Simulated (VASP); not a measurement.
Given:

```
Mo3Si
1.0
    4.85991     0.00000     0.00000
    0.00000     4.85991     0.00000
    0.00000     0.00000     4.85991
Si Mo
2 6
Direct
  0.50000   0.50000   0.50000
  0.00000   0.00000   0.00000
  0.25000   0.00000   0.50000
  0.50000   0.25000   0.00000
  0.50000   0.75000   0.00000
  0.75000   0.00000   0.50000
  0.00000   0.50000   0.75000
  0.00000   0.50000   0.25000
```

Method: PBEsol GGA, VASP's PBE PAW potentials (set 64) (plane waves; VASP). Numerical set-up: 480 eV cut-off, 10×10×10 Γ-centred mesh, first-order Methfessel-Paxton smearing of 0.10 eV, potentials Si Mo_sv.

Each row applies one change to this cell, which was relaxed at other settings and keeps the small stress of the first row; at a fixed cut-off the stress holds a Pulay part, so it need not integrate to ΔE exactly. Stress is in GPa, positive when the cell is compressed.

```json
[
 {"change": "none", "ΔE (meV/atom)": "0.0", "σxx": "0.80", "σyy": "0.80", "σzz": "0.80", "largest shear component, with its sign (GPa)": "0.00", "largest force (eV/Å)": "0.000"},
 {"change": "uniaxial strain of +0.5 % along z with the ions relaxed", "ΔE (meV/atom)": "0.2", "σxx": "0.06", "σyy": "0.06", "σzz": "-1.71", "largest shear component, with its sign (GPa)": "0.00", "largest force (eV/Å)": "0.004"},
 {"change": "uniaxial strain of -0.5 % along z with the ions relaxed", "ΔE (meV/atom)": "1.0", "σxx": "1.57", "σyy": "1.57", "σzz": "3.44", "largest shear component, with its sign (GPa)": "0.00", "largest force (eV/Å)": "0.004"},
 {"change": "uniaxial strain of +1.0 % along z with the ions relaxed", "ΔE (meV/atom)": "1.5", "σxx": "-0.67", "σyy": "-0.67", "σzz": "-4.11", "largest shear component, with its sign (GPa)": "0.00", "largest force (eV/Å)": "0.000"},
 {"change": "uniaxial strain of -1.0 % along z with the ions relaxed", "ΔE (meV/atom)": "3.2", "σxx": "2.36", "σyy": "2.36", "σzz": "6.19", "largest shear component, with its sign (GPa)": "0.00", "largest force (eV/Å)": "0.000"},
 {"change": "uniaxial strain of +1.5 % along z with the ions relaxed", "ΔE (meV/atom)": "3.8", "σxx": "-1.37", "σyy": "-1.37", "σzz": "-6.40", "largest shear component, with its sign (GPa)": "0.00", "largest force (eV/Å)": "0.000"},
 {"change": "uniaxial strain of -1.5 % along z with the ions relaxed", "ΔE (meV/atom)": "(withheld)", "σxx": "(withheld)", "σyy": "(withheld)", "σzz": "(withheld)", "largest shear component, with its sign (GPa)": "(withheld)", "largest force (eV/Å)": "(withheld)"},
 {"change": "uniaxial strain of +2.0 % along z with the ions relaxed", "ΔE (meV/atom)": "7.1", "σxx": "-2.06", "σyy": "-2.06", "σzz": "-8.59", "largest shear component, with its sign (GPa)": "0.00", "largest force (eV/Å)": "0.000"},
 {"change": "uniaxial strain of -2.0 % along z with the ions relaxed", "ΔE (meV/atom)": "11.3", "σxx": "4.00", "σyy": "4.00", "σzz": "12.05", "largest shear component, with its sign (GPa)": "0.00", "largest force (eV/Å)": "0.000"},
 {"change": "uniaxial strain of +2.5 % along z with the ions relaxed", "ΔE (meV/atom)": "11.4", "σxx": "-2.73", "σyy": "-2.73", "σzz": "-10.67", "largest shear component, with its sign (GPa)": "0.00", "largest force (eV/Å)": "0.001"},
 {"change": "uniaxial strain of -2.5 % along z with the ions relaxed", "ΔE (meV/atom)": "17.5", "σxx": "4.86", "σyy": "4.86", "σzz": "15.17", "largest shear component, with its sign (GPa)": "0.00", "largest force (eV/Å)": "0.000"},
 {"change": "uniaxial strain of +3.0 % along z with the ions relaxed", "ΔE (meV/atom)": "16.6", "σxx": "-3.38", "σyy": "-3.38", "σzz": "-12.65", "largest shear component, with its sign (GPa)": "0.00", "largest force (eV/Å)": "0.000"},
 {"change": "uniaxial strain of -3.0 % along z with the ions relaxed", "ΔE (meV/atom)": "(withheld)", "σxx": "(withheld)", "σyy": "(withheld)", "σzz": "(withheld)", "largest shear component, with its sign (GPa)": "(withheld)", "largest force (eV/Å)": "(withheld)"}
]
```

Task: Complete the blanks.

Result: 
- uniaxial strain of -1.5 % along z with the ions relaxed, ΔE (meV/atom): 6.6
- uniaxial strain of -1.5 % along z with the ions relaxed, σxx: 3.17
- uniaxial strain of -1.5 % along z with the ions relaxed, σyy: 3.17
- uniaxial strain of -1.5 % along z with the ions relaxed, σzz: 9.05
- uniaxial strain of -1.5 % along z with the ions relaxed, largest shear component, with its sign (GPa): 0.00
- uniaxial strain of -1.5 % along z with the ions relaxed, largest force (eV/Å): 0.000
- uniaxial strain of -3.0 % along z with the ions relaxed, ΔE (meV/atom): 25.0
- uniaxial strain of -3.0 % along z with the ions relaxed, σxx: 5.74
- uniaxial strain of -3.0 % along z with the ions relaxed, σyy: 5.74
- uniaxial strain of -3.0 % along z with the ions relaxed, σzz: 18.40
- uniaxial strain of -3.0 % along z with the ions relaxed, largest shear component, with its sign (GPa): 0.00
- uniaxial strain of -3.0 % along z with the ions relaxed, largest force (eV/Å): 0.000

Failed runs are left out, and for metals the shear rows, which the mesh's noise covers.

The compound is Mo3Si in the A15 structure.
